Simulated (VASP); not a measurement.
# NiPt (Fm-3m) in VASP: notebook

Runs on NiPt. Level: PBE. Tasks: single point, relaxation of cell and atoms.

Everything below comes from runs of VASP 6.6.1. Logs are shortened: lines on timing, memory, paths and dates and some standing lists are left out, and cuts for length are marked.

### 1 The cell of the first run

It takes space group Fm-3m (No. 225, cubic). The conventional cell has a = 4.391 Å, b = 4.391 Å, c = 4.391 Å, α = 90.00°, β = 90.00°, γ = 90.00°. Within 2.9 Å of Ni (site symmetry m-3m) lie 6 Pt at 2.20 Å. Within 2.9 Å of Pt (site symmetry m-3m) lie 6 Ni at 2.20 Å.

The cell was generated, and may not be a known phase.

### 2 Single point, PBE, collinear spin, ferromagnetic start

Input file INCAR:

```
SYSTEM = NiPt
ALGO = Normal
EDIFF = 1E-6
ENCUT = 600
GGA = PE
GGA_COMPAT = .FALSE.
ISIF = 2
ISMEAR = 0
ISPIN = 2
LASPH = .TRUE.
LCHARG = .FALSE.
LMAXMIX = 4
LORBIT = 11
LREAL = .FALSE.
LWAVE = .FALSE.
MAGMOM = 2 0
NBANDS = 21
NELM = 200
PREC = Accurate
SIGMA = 0.1
```

Input file KPOINTS:

```
k-points
0
G
  6 6 6
  0 0 0
```

Input file POSCAR:

```
NiPt
1.0
    0.0000000000      2.1955976300      2.1955976300
    2.1955976300      0.0000000000      2.1955976300
    2.1955976300      2.1955976300      0.0000000000
Ni Pt
1 1
Direct
    0.5000000000      0.5000000000      0.5000000000
    0.0000000000      0.0000000000      0.0000000000
```

Potentials or basis: VASP PAW PBE potentials, release 64 (Ni, Pt).

Started as:

```sh
cat potpaw_PBE.64/Ni/POTCAR potpaw_PBE.64/Pt/POTCAR > POTCAR
mpirun -np 1 vasp_std > vasp.out
```

OUTCAR:

```text
SYSTEM = NiPt
   EDIFF = 1E-6
   ENCUT = 600
   GGA = PE
   ISIF = 2
   ISMEAR = 0
   ISPIN = 2
   LASPH = .TRUE.
   LORBIT = 11
   LREAL = .FALSE.
   NELM = 200
   PREC = Accurate

 ion  position               nearest neighbor table
   1  0.500  0.500  0.500-   2 2.20   2 2.20   2 2.20   2 2.20   2 2.20   2 2.20
   2  0.000  0.000  0.000-   1 2.20   1 2.20   1 2.20   1 2.20   1 2.20   1 2.20

  LATTYP: Found a face centered cubic cell.
 ALAT       =     4.3911952600

  Lattice vectors:

 A1 = (   0.0000000000,   2.1955976300,   2.1955976300)
 A2 = (   2.1955976300,   0.0000000000,   2.1955976300)
 A3 = (   2.1955976300,   2.1955976300,   0.0000000000)

Analysis of symmetry for initial positions (statically):
=====================================================================
 Subroutine PRICEL returns:
 Original cell was already a primitive cell.

 Routine SETGRP: Setting up the symmetry group for a
 face centered cubic supercell.

 Subroutine GETGRP returns: Found 48 space group operations
 (whereof 48 operations were pure point group operations)
 out of a pool of 48 trial point group operations.

The static configuration has the point symmetry O_h .

Analysis of symmetry for dynamics (positions and initial velocities):
=====================================================================
 Subroutine PRICEL returns:
 Original cell was already a primitive cell.

 Routine SETGRP: Setting up the symmetry group for a
 face centered cubic supercell.

 Subroutine GETGRP returns: Found 48 space group operations
 (whereof 48 operations were pure point group operations)
 out of a pool of 48 trial point group operations.

The dynamic configuration has the point symmetry O_h .

Analysis of structural, dynamic, and magnetic symmetry:
=====================================================================
 Subroutine PRICEL returns:
 Original cell was already a primitive cell.

 Routine SETGRP: Setting up the symmetry group for a
 face centered cubic supercell.

 Subroutine GETGRP returns: Found 48 space group operations
 (whereof 48 operations were pure point group operations)
 out of a pool of 48 trial point group operations.

The overall configuration has the point symmetry O_h .

 Subroutine INISYM returns: Found 48 space group operations
 (whereof 48 operations are pure point group operations),
 and found     1 'primitive' translations

----------------------------------------------------------------------------------------

                                     Primitive cell

  volume of cell :      21.1684

  direct lattice vectors                    reciprocal lattice vectors
     0.000000000  2.195597630  2.195597630    -0.227728429  0.227728429  0.227728429
     2.195597630  0.000000000  2.195597630     0.227728429 -0.227728429  0.227728429
     2.195597630  2.195597630  0.000000000     0.227728429  0.227728429 -0.227728429

  length of vectors
     3.105043946  3.105043946  3.105043946     0.394437210  0.394437210  0.394437210

  position of ions in fractional coordinates (direct lattice)
     0.500000000  0.500000000  0.500000000
     0.000000000  0.000000000  0.000000000

  ion indices of the primitive-cell ions
   primitive index   ion index
                 1           1
                 2           2

----------------------------------------------------------------------------------------

 KPOINTS: k-points

Automatic generation of k-mesh.
 Grid dimensions read from file:
 generate k-points for:    6    6    6

 Generating k-lattice:

  Cartesian coordinates                     Fractional coordinates (reciprocal lattice)
    -0.037954738  0.037954738  0.037954738     0.166666667  0.000000000  0.000000000
     0.037954738 -0.037954738  0.037954738     0.000000000  0.166666667  0.000000000
     0.037954738  0.037954738 -0.037954738     0.000000000  0.000000000  0.166666667

  Length of vectors
     0.065739535  0.065739535  0.065739535

  Shift w.r.t. Gamma in fractional coordinates (k-lattice)
     0.000000000  0.000000000  0.000000000

 Subroutine IBZKPT returns following result:
 ===========================================

 Found     16 irreducible k-points:

 Following reciprocal coordinates:
            Coordinates               Weight
  0.000000  0.000000  0.000000      1.000000
  0.166667  0.000000  0.000000      8.000000
  0.333333  0.000000  0.000000      8.000000
  0.500000  0.000000  0.000000      4.000000
  0.166667  0.166667  0.000000      6.000000
  0.333333  0.166667  0.000000     24.000000
[... 8 lines left out ...]
 -0.333333  0.333333  0.166667     24.000000
 -0.333333  0.500000  0.166667     12.000000
   k-points           NKPTS =     16   k-points in BZ     NKDIM =     16   number of bands    NBANDS=     21
   number of dos      NEDOS =    301   number of ions     NIONS =      2
   total plane-waves  NPLWV =  21952
   dimension x,y,z NGX =    28 NGY =   28 NGZ =   28
   dimension x,y,z NGXF=    56 NGYF=   56 NGZF=   56
[... 87 lines left out ...]
      1       3.6202      1.00000
      2       7.4073      1.00000
      3       7.4073      1.00000
      4       7.5022      1.00000
      5       8.0080      1.00000
      6       8.0080      1.00000
[... 13 lines left out ...]
     20      38.9127      0.00000
     21      40.4398      0.00000

 k-point     3 :       0.3333    0.0000    0.0000
  band No.  band energies     occupation
      1       5.5116      1.00000
      2       7.9258      1.00000
      3       8.3183      1.00000
      4       8.3183      1.00000
      5       9.4361      1.00000
      6       9.4361      1.00000
[... 13 lines left out ...]
     20      40.2403      0.00000
     21      41.4974      0.00000
[... 265 lines left out ...]
 k-point    15 :      -0.3333    0.3333    0.1667
  band No.  band energies     occupation
      1       7.2414      1.00000
      2       7.5973      1.00000
      3       7.8247      1.00000
      4       9.0457      1.00000
      5      10.5283      1.00000
      6      11.5349      1.00000
[... 13 lines left out ...]
     20      39.6849      0.00000
     21      44.7305      0.00000

 k-point    16 :      -0.3333    0.5000    0.1667
  band No.  band energies     occupation
      1       6.5186      1.00000
      2       7.0699      1.00000
      3       8.7082      1.00000
      4       8.8869      1.00000
      5       9.5408      1.00000
      6      12.1519      1.00000
[... 13 lines left out ...]
     20      40.5767      0.00000
     21      43.2736      0.00000
 Fermi energy:        14.1652156034

 spin component 2

 k-point     1 :       0.0000    0.0000    0.0000
  band No.  band energies     occupation
      1       2.7907      1.00000
      2       7.0398      1.00000
      3       7.0398      1.00000
      4       7.5194      1.00000
      5       7.5194      1.00000
      6       7.5194      1.00000
[... 13 lines left out ...]
     20      37.8744      0.00000
     21      37.8744      0.00000

 k-point     2 :       0.1667    0.0000    0.0000
  band No.  band energies     occupation
      1       3.6202      1.00000
      2       7.4074      1.00000
      3       7.4074      1.00000
      4       7.5023      1.00000
      5       8.0081      1.00000
      6       8.0081      1.00000
[... 13 lines left out ...]
     20      38.9127      0.00000
     21      40.4399      0.00000

 k-point     3 :       0.3333    0.0000    0.0000
  band No.  band energies     occupation
      1       5.5117      1.00000
      2       7.9259      1.00000
      3       8.3184      1.00000
      4       8.3184      1.00000
      5       9.4362      1.00000
      6       9.4362      1.00000
[... 13 lines left out ...]
     20      40.2403      0.00000
     21      41.4975      0.00000
[... 265 lines left out ...]
 k-point    15 :      -0.3333    0.3333    0.1667
  band No.  band energies     occupation
      1       7.2415      1.00000
      2       7.5974      1.00000
      3       7.8248      1.00000
      4       9.0458      1.00000
      5      10.5284      1.00000
      6      11.5350      1.00000
[... 13 lines left out ...]
     20      39.6850      0.00000
     21      44.7306      0.00000

 k-point    16 :      -0.3333    0.5000    0.1667
  band No.  band energies     occupation
      1       6.5187      1.00000
      2       7.0700      1.00000
      3       8.7083      1.00000
      4       8.8870      1.00000
      5       9.5410      1.00000
      6      12.1521      1.00000
[... 13 lines left out ...]
     20      40.5767      0.00000
     21      43.2737      0.00000

------------------------ aborting loop because EDIFF is reached ----------------------------------------

  FORCE on cell =-STRESS in cart. coord.  units (eV):
  Direction    XX          YY          ZZ          XY          YZ          ZX
  --------------------------------------------------------------------------------------
  -------------------------------------------------------------------------------------
  Total       19.2389675     19.2389675     19.2389675     -0.0000000     -0.0000000     -0.0000000
  in kB     1456.1432018   1456.1432018   1456.1432018     -0.0000000     -0.0000000     -0.0000000
  external PRESSURE =    1456.1432018 kB  Pullay stress =       0.0000000 kB

 VOLUME and BASIS-vectors are now :
 -----------------------------------------------------------------------------
  energy-cutoff  :      600.00
  volume of cell :       21.17
      direct lattice vectors                 reciprocal lattice vectors
     0.000000000  2.195597630  2.195597630    -0.227728429  0.227728429  0.227728429
     2.195597630  0.000000000  2.195597630     0.227728429 -0.227728429  0.227728429
     2.195597630  2.195597630  0.000000000     0.227728429  0.227728429 -0.227728429

 POSITION                                       TOTAL-FORCE (eV/Angst)
 -----------------------------------------------------------------------------------
      2.19560      2.19560      2.19560         0.000000      0.000000      0.000000
      0.00000      0.00000      0.00000        -0.000000      0.000000     -0.000000
 -----------------------------------------------------------------------------------
    total drift:                                0.000000      0.000000      0.000000

  FREE ENERGIE OF THE ION-ELECTRON SYSTEM (eV)
  ---------------------------------------------------
  free  energy   TOTEN  =        -7.6900204299 eV

  energy  without entropy=       -7.6694619341  energy(sigma->0) =       -7.67974118

 total charge

# of ion       s       p       d       tot
------------------------------------------
    1        0.715   0.831   8.671  10.217
    2        0.895   0.817   8.424  10.136
--------------------------------------------------
tot          1.611   1.648  17.095  20.353

 magnetization (x)

# of ion       s       p       d       tot
------------------------------------------
    1        0.000   0.000   0.000   0.000
    2       -0.000   0.000   0.000   0.000
--------------------------------------------------
tot          0.000   0.000   0.000   0.000
```

Wall time 75 s (1 thread of Intel Xeon 8259CL, shared host); peak memory 0.18 GiB.

Results:

- Free energy: -7.6900 eV
- Pressure: 145.6 GPa
- Band gap on the k mesh: zero (filled and empty bands overlap)
- Net moment: 0.00 μB per cell

Levels at points of the mesh, in eV from the Fermi level:
Spin up:
```csv
k point,band 6,band 7,band 8,band 9,band 10,band 11,band 12,band 13,band 14,band 15
"(0.00, 0.00, 0.00)",-6.65,0.35,0.35,0.35,2.33,2.33,10.65,13.14,13.14,13.14
"(0.50, 0.00, 0.00)",-3.07,-2.35,-2.35,-2.23,-2.23,-0.38,0.69,13.72,15.05,15.05
"(0.50, 0.50, 0.00)",-2.14,-1.97,-1.56,-1.56,0.48,2.31,5.53,5.53,6.36,16.50
```
Spin down:
```csv
k point,band 6,band 7,band 8,band 9,band 10,band 11,band 12,band 13,band 14,band 15
"(0.00, 0.00, 0.00)",-6.65,0.35,0.35,0.35,2.33,2.33,10.65,13.14,13.14,13.14
"(0.50, 0.00, 0.00)",-3.07,-2.35,-2.35,-2.23,-2.23,-0.38,0.69,13.72,15.05,15.05
"(0.50, 0.50, 0.00)",-2.14,-1.97,-1.56,-1.56,0.48,2.32,5.53,5.53,6.36,16.50
```

Caveat: the k points lie up to 0.41 Å⁻¹ apart, too coarse for converged energies and pressures of a metal; the moments typed at the start vanished in this run; spin-orbit coupling is left out, which moves the levels of the heavy elements.

### 3 Single point, PBE, collinear spin, ferromagnetic start

This run uses another cell than the first one, of 15.16 Å³/atom.

Input file INCAR:

```
SYSTEM = NiPt
ALGO = Normal
EDIFF = 1E-6
ENCUT = 600
GGA = PE
GGA_COMPAT = .False.
ISIF = 2
ISMEAR = 0
ISPIN = 2
LASPH = .True.
LCHARG = .False.
LMAXMIX = 4
LORBIT = 11
LREAL = .False.
LWAVE = .False.
MAGMOM = 2 0
NBANDS = 21
NELM = 200
PREC = Accurate
SIGMA = 0.1
```

Input file KPOINTS:

```
k-points
0
Gamma
  6 6 6
  0 0 0
```

Input file POSCAR:

```
NiPt
1.0
    0.0000000000      2.4747355376      2.4747355376
    2.4747355376      0.0000000000      2.4747355376
    2.4747355376      2.4747355376      0.0000000000
Ni Pt
1 1
Direct
    0.5000000000      0.5000000000      0.5000000000
    0.0000000000      0.0000000000      0.0000000000
```

Potentials or basis: VASP PAW PBE potentials, release 64 (Ni, Pt).

Started as:

```sh
cat potpaw_PBE.64/Ni/POTCAR potpaw_PBE.64/Pt/POTCAR > POTCAR
mpirun -np 1 vasp_std > vasp.out
```

Run time: 58 s. Hardware: 1 thread of Intel Xeon 8259CL, shared host; peak memory 0.18 GiB.

Results (log left out):

```yaml
Free_energy: -10.6141 eV
Pressure: -0.2 GPa
Net_moment: 0.71 μB per cell
Site_moments: Ni +0.49; Pt +0.20 μB
Valence_electrons_inside_the_program's_atomic_spheres: Ni 9.25; Pt 9.22
```

Levels at points of the mesh, in eV from the Fermi level:
Spin up:
| k point | band 8 | band 9 | band 10 | band 11 | band 12 | band 13 |
| --- | --- | --- | --- | --- | --- | --- |
| (0.00, 0.00, 0.00) | -0.20 | -0.20 | 1.03 | 1.03 | 10.41 | 10.41 |
| (0.50, 0.00, 0.00) | -1.69 | -1.56 | -1.56 | -0.50 | -0.02 | 11.98 |
| (0.50, 0.50, 0.00) | -1.26 | -0.71 | -0.13 | 1.00 | 3.67 | 4.78 |
Spin down:
```tsv
k point	band 5	band 6	band 7	band 8	band 9	band 10	band 11	band 12	band 13	band 14
(0.00, 0.00, 0.00)	-3.82	-3.82	0.29	0.29	0.29	1.28	1.28	10.48	10.48	10.48
(0.50, 0.00, 0.00)	-1.70	-1.70	-1.54	-1.54	-1.04	-1.04	-0.09	0.11	12.12	12.20
(0.50, 0.50, 0.00)	-1.25	-1.25	-0.79	-0.79	-0.66	0.39	1.25	3.86	4.84	4.84
```

Caveat: the k points lie up to 0.37 Å⁻¹ apart; spin-orbit coupling is left out, which moves the levels of the heavy elements.

### 4 Relaxation of cell and atoms, PBE, collinear spin, ferromagnetic start

Input file INCAR:

```
ALGO = Normal ; EDIFF = 1E-7
EDIFFG = -0.04 ; ENCUT = 600
GGA = PE ; GGA_COMPAT = F
IBRION = 2 ; ISIF = 3
ISMEAR = 0 ; ISPIN = 2
LASPH = T ; LCHARG = F
LMAXMIX = 4 ; LORBIT = 11
LREAL = F ; LWAVE = F
MAGMOM = 2 0 ; NELM = 200
NELMIN = 4 ; NSW = 90
PREC = Accurate ; SIGMA = 0.1
```

Input file KPOINTS:

```
k-points
0
Gamma
  6 6 6
```

Input file POSCAR:

```
NiPt
1.0
    0.0000000000      2.1955976300      2.1955976300
    2.1955976300      0.0000000000      2.1955976300
    2.1955976300      2.1955976300      0.0000000000
Ni Pt
1 1
Direct
    0.5000000000      0.5000000000      0.5000000000
    0.0000000000      0.0000000000      0.0000000000
```

Started as:

```sh
cat potpaw_PBE.64/Ni/POTCAR potpaw_PBE.64/Pt/POTCAR > POTCAR
mpirun -np 1 vasp_std > vasp.out
```

Run time: 4.9 min. Hardware: 1 thread of Intel Xeon 8259CL, shared host; peak memory 0.19 GiB.

It converged, with:

- Free energy: -10.5902 eV
- Relaxed volume: 15.13 Å³/atom
- Relaxed cell: a = 3.498 Å, b = 3.498 Å, c = 3.498 Å, α = 60.00°, β = 60.00°, γ = 60.00°
- Space group after relaxing (to 0.1 Å): Fm-3m (No. 225)
- Pressure after relaxing: 0.0 GPa
- Band gap on the k mesh: zero (filled and empty bands overlap)
- Net moment: 0.00 μB per cell
- Valence electrons inside the program's atomic spheres: Ni 9.26; Pt 9.22

Final structure:
```
CELL_PARAMETERS angstrom
0.00000 2.47348 2.47348
2.47348 0.00000 2.47348
2.47348 2.47348 0.00000
ATOMIC_POSITIONS crystal
Ni 0.50000 0.50000 0.50000
Pt 0.00000 0.00000 0.00000
```

Levels at points of the mesh, in eV from the Fermi level:
Spin up:
```
           k point  band 6  band 7  band 8  band 9  band 10  band 11  band 12  band 13  band 14  band 15
(0.00, 0.00, 0.00)   -3.90    0.14    0.14    0.14     1.25     1.25    10.51    10.51    10.51    11.50
(0.50, 0.00, 0.00)   -1.76   -1.58   -1.58   -1.18    -1.18    -0.20     0.09    12.11    12.20    12.20
(0.50, 0.50, 0.00)   -1.32   -0.95   -0.95   -0.64     0.24     1.22     3.85     4.86     4.86    11.17
```
Spin down:
```csv
k point,band 6,band 7,band 8,band 9,band 10,band 11,band 12,band 13,band 14,band 15
"(0.00, 0.00, 0.00)",-3.90,0.14,0.14,0.14,1.25,1.25,10.51,10.51,10.51,11.50
"(0.50, 0.00, 0.00)",-1.76,-1.58,-1.58,-1.18,-1.18,-0.20,0.09,12.11,12.20,12.20
"(0.50, 0.50, 0.00)",-1.32,-0.95,-0.95,-0.64,0.24,1.22,3.85,4.86,4.86,11.17
```

Caveat: the k points lie up to 0.37 Å⁻¹ apart in the final cell, too coarse for converged energies and pressures of a metal; the volume moved by over 15 % at a fixed basis, so the end points are rough; the moments typed at the start vanished in this run; spin-orbit coupling is left out, which moves the levels of the heavy elements.

### 5 Single point, PBE, collinear spin, ferromagnetic start

This run uses another cell than the first one, of 15.19 Å³/atom.

Input file INCAR:

```
PREC = Accurate
ENCUT = 600
EDIFF = 1E-6
ISMEAR = 0
SIGMA = 0.1
LREAL = False
LASPH = True
NELM = 200
ALGO = Normal
ISIF = 2
LWAVE = False
LCHARG = True
ISPIN = 2
MAGMOM = 0.56 0.21
LORBIT = 11
LMAXMIX = 4
GGA = PE
LELF = True
LVHAR = True
NBANDS = 21
GGA_COMPAT = False
```

Input file KPOINTS:

```
Automatic mesh
0
Gamma
  20 20 20
```

Input file POSCAR:

```
NiPt
1.0
    0.0000000000      2.4767067128      2.4767067128
    2.4767067128      0.0000000000      2.4767067128
    2.4767067128      2.4767067128      0.0000000000
Ni Pt
1 1
Direct
    0.5000000000      0.5000000000      0.5000000000
    0.0000000000      0.0000000000      0.0000000000
```

Started as:

```sh
cat potpaw_PBE.64/Ni/POTCAR potpaw_PBE.64/Pt/POTCAR > POTCAR
mpirun -np 1 vasp_std > vasp.out
```

Run time: 9.2 min. Hardware: 1 thread of Intel Xeon 8259CL, shared host; peak memory 0.42 GiB.

Results (log left out):

- Free energy: -10.6137 eV
- Pressure: -0.1 GPa
- Net moment: 0.71 μB per cell
- Site moments: Ni +0.52; Pt +0.18 μB
- Valence electrons inside the program's atomic spheres: Ni 9.25; Pt 9.22

Levels at points of the mesh, in eV from the Fermi level:
Spin up:
```csv
k point,band 7,band 8,band 9,band 10,band 11,band 12,band 13,band 14
"(0.00, 0.00, 0.00)",-0.17,-0.17,-0.17,1.02,1.02,10.40,10.40,10.40
"(0.50, 0.00, 0.00)",-1.65,-1.65,-1.54,-1.54,-0.48,0.01,11.99,12.08
"(0.50, 0.50, 0.00)",-1.22,-1.22,-0.68,-0.09,1.00,3.67,4.80,4.80
```
Spin down:
```csv
k point,band 7,band 8,band 9,band 10,band 11,band 12,band 13,band 14
"(0.00, 0.00, 0.00)",0.32,0.32,0.32,1.35,1.35,10.47,10.47,10.47
"(0.50, 0.00, 0.00)",-1.52,-1.52,-0.99,-0.99,-0.06,0.12,12.10,12.18
"(0.50, 0.50, 0.00)",-0.75,-0.75,-0.66,0.42,1.31,3.89,4.83,4.83
```

Caveat: spin-orbit coupling is left out, which moves the levels of the heavy elements.
